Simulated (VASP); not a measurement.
All values below come from LDA (Ceperley-Alder, Perdew-Zunger), VASP's LDA PAW potentials (set 64) (plane waves; VASP).

Input for VASP

### INCAR
```
# general
SYSTEM  = CdIn2O4
PREC    = Accurate
ENCUT   = 400
LREAL   = Auto
LASPH   = .TRUE.

# electronic loop
EDIFF   = 1E-6
NELM    = 100
ALGO    = Normal
LMAXMIX = 4

# smearing
ISMEAR  = 0
SIGMA   = 0.02

# ions
ISIF    = 2

# output
LWAVE   = .FALSE.
LCHARG  = .FALSE.
```

File POSCAR:
```
CdIn2O4
1
    0.0000000000     4.6087140000     4.6087140000
    4.6087140000     0.0000000000     4.6087140000
    4.6087140000     4.6087140000     0.0000000000
Cd In O
2 4 8
Direct
  0.2500000000   0.2500000000   0.2500000000
  0.0000000000   0.0000000000   0.0000000000
  0.1250000000   0.6250000000   0.6250000000
  0.6250000000   0.6250000000   0.1250000000
  0.6250000000   0.1250000000   0.6250000000
  0.6250000000   0.6250000000   0.6250000000
  0.8617500000   0.8617500000   0.8617500000
  0.8352500000   0.3882500000   0.3882500000
  0.8617500000   0.8617500000   0.4147500000
  0.3882500000   0.8352500000   0.3882500000
  0.4147500000   0.8617500000   0.8617500000
  0.3882500000   0.3882500000   0.3882500000
  0.8617500000   0.4147500000   0.8617500000
  0.3882500000   0.3882500000   0.8352500000
```

File KPOINTS:
```
Automatic mesh
0
Gamma
4 4 4
0 0 0
```

POTCAR, in this order: Cd In_d O (LDA.64 set). Program: vasp_std.

What VASP printed:

**OUTCAR**
```
 ion  position               nearest neighbor table
   1  0.250  0.250  0.250-   8 2.21  10 2.21  12 2.21  14 2.21   3 3.82   4 3.82   4 3.82   5 3.82
                             5 3.82   6 3.82   6 3.82   3 3.82   6 3.82   4 3.82   5 3.82   3 3.82
   2  0.000  0.000  0.000-   7 2.21   9 2.21  11 2.21  13 2.21   4 3.82   5 3.82   3 3.82   4 3.82
                             6 3.82   6 3.82   6 3.82   3 3.82   5 3.82   4 3.82   5 3.82   3 3.82
   3  0.125  0.625  0.625-   7 2.19  12 2.19  10 2.19   9 2.19  13 2.19  14 2.19   6 3.26   4 3.26
                             5 3.26   4 3.26   5 3.26   6 3.26   1 3.82   2 3.82   1 3.82   2 3.82
   4  0.625  0.625  0.125-   7 2.19  12 2.19  10 2.19  11 2.19   8 2.19  13 2.19   6 3.26   3 3.26
                             5 3.26   6 3.26   5 3.26   3 3.26   2 3.82   1 3.82   2 3.82   1 3.82
   5  0.625  0.125  0.625-   7 2.19  12 2.19   9 2.19  11 2.19   8 2.19  14 2.19   6 3.26   4 3.26
                             3 3.26   4 3.26   6 3.26   3 3.26   2 3.82   1 3.82   1 3.82   2 3.82
   6  0.625  0.625  0.625-   8 2.19   9 2.19  10 2.19  11 2.19  13 2.19  14 2.19   3 3.26   4 3.26
                             5 3.26   4 3.26   5 3.26   3 3.26   2 3.82   1 3.82   2 3.82   1 3.82
   7  0.862  0.862  0.862-   3 2.19   4 2.19   5 2.19   2 2.21
   8  0.835  0.388  0.388-   6 2.19   5 2.19   4 2.19   1 2.21
   9  0.862  0.862  0.415-   6 2.19   5 2.19   3 2.19   2 2.21
  10  0.388  0.835  0.388-   6 2.19   4 2.19   3 2.19   1 2.21
  11  0.415  0.862  0.862-   6 2.19   5 2.19   4 2.19   2 2.21
  12  0.388  0.388  0.388-   3 2.19   4 2.19   5 2.19   1 2.21
  13  0.862  0.415  0.862-   6 2.19   4 2.19   3 2.19   2 2.21
  14  0.388  0.388  0.835-   6 2.19   5 2.19   3 2.19   1 2.21
  LATTYP: Found a face centered cubic cell.
 ALAT       =     9.2174280000
 Subroutine PRICEL returns:
 Original cell was already a primitive cell.
 Subroutine GETGRP returns: Found 48 space group operations
The static configuration has the point symmetry T_d .
 The point group associated with its full space group is O_h .
The dynamic configuration has the point symmetry T_d .
 Subroutine INISYM returns: Found 48 space group operations
 Subroutine IBZKPT returns following result:
 Found      8 irreducible k-points:

 Following reciprocal coordinates:
            Coordinates               Weight
  0.000000  0.000000  0.000000      1.000000
  0.250000  0.000000  0.000000      8.000000
  0.500000  0.000000  0.000000      4.000000
  0.250000  0.250000  0.000000      6.000000
  0.500000  0.250000  0.000000     24.000000
...
```

OSZICAR:
```
       N       E                     dE             d eps       ncg     rms          rms(c)
DAV:   1     0.164092419261E+04    0.16409E+04   -0.49722E+04  1192   0.186E+03
DAV:   2     0.236728439627E+03   -0.14042E+04   -0.13473E+04  1248   0.567E+02
DAV:   3    -0.683690566783E+02   -0.30510E+03   -0.29530E+03  1312   0.252E+02
DAV:   4    -0.953784492938E+02   -0.27009E+02   -0.26695E+02  1600   0.809E+01
DAV:   5    -0.960156544520E+02   -0.63721E+00   -0.63522E+00  1496   0.131E+01    0.269E+01
DAV:   6    -0.829978906340E+02    0.13018E+02   -0.54439E+01  2120   0.627E+01    0.200E+01
DAV:   7    -0.830659749121E+02   -0.68084E-01   -0.61604E+00  1400   0.133E+01    0.784E+00
DAV:   8    -0.828606587448E+02    0.20532E+00   -0.78455E-01  1856   0.487E+00    0.432E+00
DAV:   9    -0.827947900027E+02    0.65869E-01   -0.18582E-01  1888   0.366E+00    0.648E-01
DAV:  10    -0.827887499881E+02    0.60400E-02   -0.49135E-02  1616   0.176E+00    0.337E-01
DAV:  11    -0.827890722076E+02   -0.32222E-03   -0.31771E-03  1384   0.348E-01    0.173E-01
DAV:  12    -0.827891382394E+02   -0.66032E-04   -0.42469E-04  1912   0.157E-01    0.349E-02
DAV:  13    -0.827891261307E+02    0.12109E-04   -0.76593E-05  1752   0.555E-02    0.126E-02
DAV:  14    -0.827891262473E+02   -0.11659E-06   -0.10024E-05  1304   0.152E-02    0.651E-03
DAV:  15    -0.827891261939E+02    0.53376E-07   -0.79299E-07   768   0.857E-03
   1 F= -.82789126E+02 E0= -.82789126E+02  d E =-.396700E-25
```

File OUTCAR:
```
------------------------ aborting loop because EDIFF is reached ----------------------------------------
  FORCE on cell =-STRESS in cart. coord.  units (eV):
  Direction    XX          YY          ZZ          XY          YZ          ZX
  --------------------------------------------------------------------------------------
  Total      -11.0548327    -11.0548327    -11.0548327     -0.0000000      0.0000000     -0.0000000
  in kB      -90.4676872    -90.4676872    -90.4676872     -0.0000000      0.0000000     -0.0000000
  external PRESSURE =     -90.4676872 kB  Pullay stress =       0.0000000 kB
  volume of cell :      195.78
      direct lattice vectors                 reciprocal lattice vectors
     0.000000000  4.608714000  4.608714000    -0.108490134  0.108490134  0.108490134
     4.608714000  0.000000000  4.608714000     0.108490134 -0.108490134  0.108490134
     4.608714000  4.608714000  0.000000000     0.108490134  0.108490134 -0.108490134
 POSITION                                       TOTAL-FORCE (eV/Angst)
 -----------------------------------------------------------------------------------
      2.30436      2.30436      2.30436         0.000000      0.000000      0.000000
      0.00000      0.00000      0.00000         0.000000      0.000000      0.000000
      5.76089      3.45654      3.45654         0.000000      0.000000      0.000000
      3.45654      3.45654      5.76089         0.000000      0.000000      0.000000
      3.45654      5.76089      3.45654         0.000000      0.000000      0.000000
      5.76089      5.76089      5.76089         0.000000      0.000000      0.000000
      7.94312      7.94312      7.94312        -0.007017     -0.007017     -0.007017
      3.57867      5.63876      5.63876         0.007017     -0.007017     -0.007017
      5.88302      5.88302      7.94312         0.007017      0.007017     -0.007017
      5.63876      3.57867      5.63876        -0.007017      0.007017     -0.007017
      7.94312      5.88302      5.88302        -0.007017      0.007017      0.007017
      3.57867      3.57867      3.57867         0.007017      0.007017      0.007017
      5.88302      7.94312      5.88302         0.007017     -0.007017      0.007017
      5.63876      5.63876      3.57867        -0.007017     -0.007017      0.007017
 -----------------------------------------------------------------------------------
    total drift:                                0.000000      0.000000      0.000000
  FREE ENERGIE OF THE ION-ELECTRON SYSTEM (eV)
  ---------------------------------------------------
  free  energy   TOTEN  =       -82.7891261939 eV

  energy  without entropy=      -82.7891261939  energy(sigma->0) =      -82.78912619
```
(Selected blocks of OUTCAR.)

OUTCAR:
```
 val. band max:        3.1310943366   @ k =   0.5000   0.0000   0.0000

 cond. band min:       4.0585515737   @ k =   0.0000   0.0000   0.0000


 Fermi energy:         3.2752123931

 k-point     1 :       0.0000    0.0000    0.0000
  band No.  band energies     occupation
      1     -13.9976      2.00000
      2     -13.3746      2.00000
      3     -13.3746      2.00000
      4     -13.3746      2.00000
      5     -13.0569      2.00000
      6     -12.8001      2.00000
      7     -12.8001      2.00000
      8     -12.8001      2.00000
      9      -9.0925      2.00000
     10      -9.0722      2.00000
     11      -9.0722      2.00000
     12      -8.8276      2.00000
     13      -8.8276      2.00000
     14      -8.8276      2.00000
     15      -8.8113      2.00000
     16      -8.8113      2.00000
     17      -8.8113      2.00000
     18      -8.6731      2.00000
     19      -8.6731      2.00000
     20      -8.5518      2.00000
     21      -8.5518      2.00000
     22      -8.5518      2.00000
     23      -8.4172      2.00000
     24      -8.4172      2.00000
     25      -8.4172      2.00000
     26      -7.7027      2.00000
     27      -7.7027      2.00000
     28      -7.7027      2.00000
     29      -2.8877      2.00000
     30      -2.8877      2.00000
     31      -2.7412      2.00000
     32      -2.7412      2.00000
     33      -2.7412      2.00000
     34      -2.7048      2.00000
     35      -2.7048      2.00000
     36      -2.7048      2.00000
     37      -2.5655      2.00000
     38      -2.5655      2.00000
     39      -1.6684      2.00000
     40      -1.6684      2.00000
     41      -1.6684      2.00000
     42      -1.6568      2.00000
     43      -1.4930      2.00000
     44      -0.2228      2.00000
     45      -0.2228      2.00000
     46       1.1034      2.00000
     47       1.1034      2.00000
     48       1.1034      2.00000
     49       1.4370      2.00000
     50       1.4370      2.00000
     51       1.4370      2.00000
...
```

At this cut-off the stress carries a Pulay error, which pulls relaxed volumes low. Unless said otherwise, spin-orbit coupling is left out, though it shifts the bands of the heavy elements here.

The structure comes from a computed database's CdIn2O4 entry; how it stands against other phases isn't given here. The cell was not relaxed at this level.
